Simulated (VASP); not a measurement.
# InBiS3 (Pm-3m) in VASP: further runs

Runs on InBiS3. Level: PBE. Tasks: single point.

Program: VASP 6.6.1. These are calculated values, not measurements. Logs are shortened: lines on timing, memory, paths and dates and some standing lists are left out, and cuts for length are marked.

### 1 The cell of the first run

Symmetry: Pm-3m, No. 221, cubic system. Conventional cell: a = 4.983 Å, b = 4.983 Å, c = 4.983 Å, α = 90.00°, β = 90.00°, γ = 90.00°. In (site symmetry m-3m) has 6 S at 2.49 Å within 3.3 Å. Within 4.6 Å of Bi (site symmetry m-3m) lie 12 S at 3.52 Å and 8 In at 4.32 Å. Within 3.3 Å of S (site symmetry 4/mmm) lie 2 In at 2.49 Å.

### 2 Single point, PBE

INCAR

```
SYSTEM = InBiS3
ALGO = Normal
EDIFF = 1E-6
ENCUT = 500
GGA = PE
GGA_COMPAT = .False.
ISIF = 2
ISMEAR = 0
LASPH = .True.
LCHARG = .True.
LELF = .True.
LREAL = .False.
LVHAR = .True.
LWAVE = .False.
NBANDS = 31
NELM = 120
PREC = Accurate
SIGMA = 0.1
```

KPOINTS

```
k-points
0
Gamma
  4 4 4
  0 0 0
```

POSCAR

```
InBiS3
1.0
    4.9832116067      0.0000000000      0.0000000000
    0.0000000000      4.9832116067      0.0000000000
    0.0000000000      0.0000000000      4.9832116067
In Bi S
1 1 3
Direct
    0.0000000000      0.0000000000      0.0000000000
    0.5000000000      0.5000000000      0.5000000000
    0.5000000000      0.0000000000      0.0000000000
    0.0000000000      0.5000000000      0.0000000000
    0.0000000000      0.0000000000      0.5000000000
```

Potentials or basis: VASP PAW PBE potentials, release 64 (In_d, Bi_d, S).

Command:

```sh
$ cat potpaw_PBE.64/In_d/POTCAR potpaw_PBE.64/Bi_d/POTCAR potpaw_PBE.64/S/POTCAR > POTCAR
$ mpirun -np 1 vasp_std > vasp.out
```

OUTCAR:

```text
SYSTEM = InBiS3
   EDIFF = 1E-6
   ENCUT = 500
   GGA = PE
   ISIF = 2
   ISMEAR = 0
   LASPH = .True.
   LREAL = .False.
   NELM = 120
   PREC = Accurate

 ion  position               nearest neighbor table
   1  0.000  0.000  0.000-   3 2.49   4 2.49   5 2.49   5 2.49   4 2.49   3 2.49
   2  0.500  0.500  0.500-
   3  0.500  0.000  0.000-   1 2.49   1 2.49
   4  0.000  0.500  0.000-   1 2.49   1 2.49
   5  0.000  0.000  0.500-   1 2.49   1 2.49

  LATTYP: Found a simple cubic cell.
 ALAT       =     4.9832116067

  Lattice vectors:

 A1 = (   4.9832116067,   0.0000000000,   0.0000000000)
 A2 = (   0.0000000000,   4.9832116067,   0.0000000000)
 A3 = (   0.0000000000,   0.0000000000,   4.9832116067)

Analysis of symmetry for initial positions (statically):
=====================================================================
 Subroutine PRICEL returns:
 Original cell was already a primitive cell.

 Routine SETGRP: Setting up the symmetry group for a
 simple cubic supercell.

 Subroutine GETGRP returns: Found 48 space group operations
 (whereof 48 operations were pure point group operations)
 out of a pool of 48 trial point group operations.

The static configuration has the point symmetry O_h .

Analysis of symmetry for dynamics (positions and initial velocities):
=====================================================================
 Subroutine PRICEL returns:
 Original cell was already a primitive cell.

 Routine SETGRP: Setting up the symmetry group for a
 simple cubic supercell.

 Subroutine GETGRP returns: Found 48 space group operations
 (whereof 48 operations were pure point group operations)
 out of a pool of 48 trial point group operations.

The dynamic configuration has the point symmetry O_h .

 Subroutine INISYM returns: Found 48 space group operations
 (whereof 48 operations are pure point group operations),
 and found     1 'primitive' translations

----------------------------------------------------------------------------------------

                                     Primitive cell

  volume of cell :     123.7451

  direct lattice vectors                    reciprocal lattice vectors
     4.983211607  0.000000000  0.000000000     0.200673798  0.000000000  0.000000000
     0.000000000  4.983211607  0.000000000     0.000000000  0.200673798  0.000000000
     0.000000000  0.000000000  4.983211607     0.000000000  0.000000000  0.200673798

  length of vectors
     4.983211607  4.983211607  4.983211607     0.200673798  0.200673798  0.200673798

  position of ions in fractional coordinates (direct lattice)
     0.000000000  0.000000000  0.000000000
     0.500000000  0.500000000  0.500000000
     0.500000000  0.000000000  0.000000000
     0.000000000  0.500000000  0.000000000
     0.000000000  0.000000000  0.500000000

  ion indices of the primitive-cell ions
   primitive index   ion index
                 1           1
                 2           2
                 3           3
                 4           4
                 5           5

----------------------------------------------------------------------------------------

 KPOINTS: k-points

Automatic generation of k-mesh.
 Grid dimensions read from file:
 generate k-points for:    4    4    4

 Generating k-lattice:

  Cartesian coordinates                     Fractional coordinates (reciprocal lattice)
     0.050168450  0.000000000  0.000000000     0.250000000  0.000000000  0.000000000
     0.000000000  0.050168450  0.000000000     0.000000000  0.250000000  0.000000000
     0.000000000  0.000000000  0.050168450     0.000000000  0.000000000  0.250000000

  Length of vectors
     0.050168450  0.050168450  0.050168450

  Shift w.r.t. Gamma in fractional coordinates (k-lattice)
     0.000000000  0.000000000  0.000000000

 Subroutine IBZKPT returns following result:
 ===========================================

 Found     10 irreducible k-points:

 Following reciprocal coordinates:
            Coordinates               Weight
  0.000000  0.000000  0.000000      1.000000
  0.250000  0.000000  0.000000      6.000000
  0.500000  0.000000  0.000000      3.000000
  0.250000  0.250000  0.000000     12.000000
  0.500000  0.250000  0.000000     12.000000
  0.500000  0.500000  0.000000      3.000000
  0.250000  0.250000  0.250000      8.000000
  0.500000  0.250000  0.250000     12.000000
  0.500000  0.500000  0.250000      6.000000
  0.500000  0.500000  0.500000      1.000000
   k-points           NKPTS =     10   k-points in BZ     NKDIM =     10   number of bands    NBANDS=     31
   number of dos      NEDOS =    301   number of ions     NIONS =      5
   total plane-waves  NPLWV =  46656
   dimension x,y,z NGX =    36 NGY =   36 NGZ =   36
   dimension x,y,z NGXF=    72 NGYF=   72 NGZF=   72
   ions per type =               1   1   3
   NGX,Y,Z   is equivalent  to a cutoff of  12.01, 12.01, 12.01 a.u.
   NGXF,Y,Z  is equivalent  to a cutoff of  24.02, 24.02, 24.02 a.u.
 SYSTEM =  InBiS3
   PREC   = accura    normal or accurate (medium, high low for compatibility)
   ISTART =      0    job   : 0-new  1-cont  2-samecut
   ICHARG =      2    charge: 1-file 2-atom 10-const
   ISPIN  =      1    spin polarized calculation?
   LNONCOLLINEAR =      F non collinear calculations
   LSORBIT =      F    spin-orbit coupling
   LASPH  =      T    aspherical Exc in radial PAW
   ENCUT  =  500.0 eV  36.75 Ry    6.06 a.u.   9.09  9.09  9.09*2*pi/ulx,y,z
   NELM   =    120;   NELMIN=  2; NELMDL= -5     # of ELM steps
   EDIFF  = 0.1E-05   stopping-criterion for ELM
   LREAL  =      F    real-space projection
   EDIFFG = 0.1E-04   stopping-criterion for IOM
   NSW    =      0    number of steps for IOM
   IBRION =     -1    ionic relax: 0-MD 1-quasi-New 2-CG
   NFREE  =      0    steps in history (QN), initial steepest desc. (CG)
   ISIF   =      2    stress and relaxation
   ISYM   =      2    0-nonsym 1-usesym 2-fastsym
   POTIM  = 0.5000    time-step for ionic-motion
   TEBEG  =    0.0;   TEEND  =   0.0 temperature during run
   PSTRESS=    0.0 pullay stress
   NELECT =      46.0000    total number of electrons
   NUPDOWN=      -1.0000    fix difference up-down
   EMIN   =  10.00;   EMAX   =-10.00  energy-range for DOS
   EFERMI =   0.00;   METHOD = LEGACY
   ISMEAR =     0;   SIGMA  =   0.10  broadening in eV -4-tet -1-fermi 0-gaus
   EFERMI_NEDOS =   21; number of points for ismear=-14 and -15
   IALGO  =     38    algorithm
   IMIX   =      4    mixing-type and parameters
     AMIX     =   0.40;   BMIX     =  1.00
     AMIX_MAG =   1.60;   BMIX_MAG =  1.00
  volume/ion in A,a.u.               =      24.75       167.01
  Fermi-wavevector in a.u.,A,eV,Ry     =   1.177113  2.224421 18.852161  1.385595
  Thomas-Fermi vector in A             =   2.313465
   LORBIT       =      0    0 simple, 1 ext, 2 COOP (PROOUT), +10 PAW based schemes
   GGA     = PE    functional components
   LHFCALC =     F    Hartree Fock is set to
   AEXX    =    0.0000 exact exchange contribution
   IVDW    =     0    specifies the selected vdW correction
   LEPSILON=     F    determine dielectric tensor
   LRPA    =     F    only Hartree local field effects (RPA)
 non-spin polarized calculation
 Gauss-broadening in eV      SIGMA  =   0.10
  energy-cutoff  :      500.00
  volume of cell :      123.75
 maximum number of plane-waves:      3178
   NGX = 19   NGY = 19   NGZ = 19

 number of electron      45.9999987 magnetization

 Free energy of the ion-electron system (eV)
  ---------------------------------------------------
  ext. energy  EPLUGINS =         0.00000000
  ---------------------------------------------------
  free energy    TOTEN  =       -17.92212983 eV

  energy without entropy =      -17.91236566  energy(sigma->0) =      -17.91724775

 E-fermi :   4.8977     XC(G=0):  -9.6718

 val. band max:        4.8779606685   @ k =   0.5000   0.5000   0.0000
 cond. band min:       5.1163809169   @ k =   0.5000   0.5000   0.0000
 fundamental gap:      0.2384202484
 Fermi energy:         4.8977104146

 k-point     1 :       0.0000    0.0000    0.0000
  band No.  band energies     occupation
      1     -18.7098      2.00000
      2     -18.7098      2.00000
      3     -18.7045      2.00000
      4     -18.7045      2.00000
      5     -18.7045      2.00000
      6      -9.5807      2.00000
[... 23 lines left out ...]
     30      11.0512      0.00000
     31      11.0512      0.00000

 k-point     2 :       0.2500    0.0000    0.0000
  band No.  band energies     occupation
      1     -18.7097      2.00000
      2     -18.7088      2.00000
      3     -18.7048      2.00000
      4     -18.7048      2.00000
      5     -18.7045      2.00000
      6      -9.5796      2.00000
[... 23 lines left out ...]
     30      11.3436      0.00000
     31      12.1745      0.00000

 k-point     3 :       0.5000    0.0000    0.0000
  band No.  band energies     occupation
      1     -18.7097      2.00000
      2     -18.7078      2.00000
      3     -18.7051      2.00000
      4     -18.7051      2.00000
      5     -18.7045      2.00000
      6      -9.5785      2.00000
[... 23 lines left out ...]
     30      12.5966      0.00000
     31      12.7909      0.00000

 k-point     4 :       0.2500    0.2500    0.0000
  band No.  band energies     occupation
      1     -18.7092      2.00000
      2     -18.7083      2.00000
      3     -18.7052      2.00000
      4     -18.7048      2.00000
      5     -18.7048      2.00000
      6      -9.5376      2.00000
[... 23 lines left out ...]
     30      12.2326      0.00000
     31      12.3722      0.00000

 k-point     5 :       0.5000    0.2500    0.0000
  band No.  band energies     occupation
      1     -18.7090      2.00000
      2     -18.7074      2.00000
      3     -18.7056      2.00000
      4     -18.7051      2.00000
      5     -18.7048      2.00000
      6      -9.5264      2.00000
[... 23 lines left out ...]
     30      12.6919      0.00000
     31      12.7778      0.00000

 k-point     6 :       0.5000    0.5000    0.0000
  band No.  band energies     occupation
      1     -18.7086      2.00000
      2     -18.7067      2.00000
      3     -18.7060      2.00000
      4     -18.7051      2.00000
      5     -18.7051      2.00000
      6      -9.5030      2.00000
[... 23 lines left out ...]
     30      12.9210      0.00000
     31      13.7168      0.00000

 k-point     7 :       0.2500    0.2500    0.2500
  band No.  band energies     occupation
      1     -18.7082      2.00000
      2     -18.7082      2.00000
      3     -18.7052      2.00000
      4     -18.7052      2.00000
      5     -18.7052      2.00000
      6      -9.4187      2.00000
[... 23 lines left out ...]
     30      12.4522      0.00000
     31      12.8227      0.00000

 k-point     8 :       0.5000    0.2500    0.2500
  band No.  band energies     occupation
      1     -18.7081      2.00000
      2     -18.7072      2.00000
      3     -18.7055      2.00000
      4     -18.7055      2.00000
      5     -18.7051      2.00000
      6      -9.4173      2.00000
[... 23 lines left out ...]
     30      12.4305      0.00000
     31      12.9062      0.00000

 k-point     9 :       0.5000    0.5000    0.2500
  band No.  band energies     occupation
      1     -18.7076      2.00000
      2     -18.7067      2.00000
      3     -18.7060      2.00000
      4     -18.7055      2.00000
      5     -18.7055      2.00000
      6      -9.3619      2.00000
[... 23 lines left out ...]
     30      12.0433      0.00000
     31      13.7327      0.00000

 k-point    10 :       0.5000    0.5000    0.5000
  band No.  band energies     occupation
      1     -18.7066      2.00000
      2     -18.7066      2.00000
      3     -18.7059      2.00000
      4     -18.7059      2.00000
      5     -18.7059      2.00000
      6      -9.2009      2.00000
[... 23 lines left out ...]
     30      12.7926      0.00000
     31      12.9723      0.00000

------------------------ aborting loop because EDIFF is reached ----------------------------------------

  FORCE on cell =-STRESS in cart. coord.  units (eV):
  Direction    XX          YY          ZZ          XY          YZ          ZX
  --------------------------------------------------------------------------------------
  -------------------------------------------------------------------------------------
  Total       -0.0982431     -0.0982431     -0.0982431     -0.0000000      0.0000000     -0.0000000
  in kB       -1.2719925     -1.2719925     -1.2719925     -0.0000000      0.0000000     -0.0000000
  external PRESSURE =      -1.2719925 kB  Pullay stress =       0.0000000 kB

 VOLUME and BASIS-vectors are now :
 -----------------------------------------------------------------------------
  energy-cutoff  :      500.00
  volume of cell :      123.75
      direct lattice vectors                 reciprocal lattice vectors
     4.983211607  0.000000000  0.000000000     0.200673798  0.000000000  0.000000000
     0.000000000  4.983211607  0.000000000     0.000000000  0.200673798  0.000000000
     0.000000000  0.000000000  4.983211607     0.000000000  0.000000000  0.200673798

 POSITION                                       TOTAL-FORCE (eV/Angst)
 -----------------------------------------------------------------------------------
      0.00000      0.00000      0.00000         0.000000      0.000000      0.000000
      2.49161      2.49161      2.49161         0.000000      0.000000      0.000000
      2.49161      0.00000      0.00000         0.000000      0.000000      0.000000
      0.00000      2.49161      0.00000         0.000000      0.000000      0.000000
      0.00000      0.00000      2.49161         0.000000      0.000000      0.000000
 -----------------------------------------------------------------------------------
    total drift:                                0.000000      0.000000      0.000000

  FREE ENERGIE OF THE ION-ELECTRON SYSTEM (eV)
  ---------------------------------------------------
  free  energy   TOTEN  =       -17.9221298323 eV

  energy  without entropy=      -17.9123656639  energy(sigma->0) =      -17.91724775
```

It took 65 s on 1 thread of Intel Xeon (Emerald Rapids), shared host; peak memory 0.21 GiB.

What came out:

```
Free energy            : -17.9221 eV
Pressure               : -0.1 GPa
Band gap on the k mesh : zero (bands 23 and 24 overlap by 0.58 eV)
```

Levels at points of the mesh, in eV from the Fermi level:
```
           k point  band 20  band 21  band 22  band 23  band 24  band 25  band 26  band 27
(0.00, 0.00, 0.00)    -1.31    -0.93    -0.93    -0.93    -0.34     2.25     2.25     2.25
(0.50, 0.00, 0.00)    -1.52    -1.36    -0.74    -0.74    -0.25     1.42     1.42     3.79
(0.50, 0.50, 0.00)    -1.44    -1.44    -0.11    -0.02     0.22     1.68     1.68     5.53
(0.50, 0.50, 0.50)    -0.08     0.23     0.23     0.23     2.45     2.45     2.45     4.55
```

Caveat: spin-orbit coupling is left out, which moves the levels of the heavy elements.

### 3 Single point, PBE

INCAR

```
SYSTEM = InBiS3
ALGO = Normal ; EDIFF = 1E-6
ENCUT = 500 ; GGA = PE
GGA_COMPAT = .FALSE. ; ISIF = 2
ISMEAR = 0 ; LASPH = .TRUE.
LCHARG = .FALSE. ; LREAL = .FALSE.
LWAVE = .FALSE. ; NBANDS = 31
NELM = 120 ; PREC = Accurate
SIGMA = 0.1
```

KPOINTS

```
Automatic mesh
0
Gamma
  8 8 8
  0.5 0.5 0.5
```

POSCAR is that of step 2.

Potentials or basis: VASP PAW PBE potentials, release 64 (In_d, Bi_d, S).

Command:

```sh
$ cat potpaw_PBE.64/In_d/POTCAR potpaw_PBE.64/Bi_d/POTCAR potpaw_PBE.64/S/POTCAR > POTCAR
$ mpirun -np 1 vasp_std > vasp.out
```

Run time: 46 s. Hardware: 1 thread of Intel Xeon 8481C, shared host; peak memory 0.24 GiB.

The run converged. Its results:

* Free energy: -17.8296 eV
* Pressure: 0.0 GPa
* Band gap on the k mesh: zero (bands 23 and 24 overlap by 0.20 eV)

Levels at points of the mesh, in eV from the Fermi level:
```csv
k point,band 20,band 21,band 22,band 23,band 24,band 25,band 26,band 27
"(0.06, 0.06, 0.06)",-1.48,-1.10,-1.10,-1.01,0.04,1.70,2.02,2.02
```

Caveat: spin-orbit coupling is left out, which moves the levels of the heavy elements.

The gap in the log of VASP goes by the Fermi energy; the results here count the filled bands.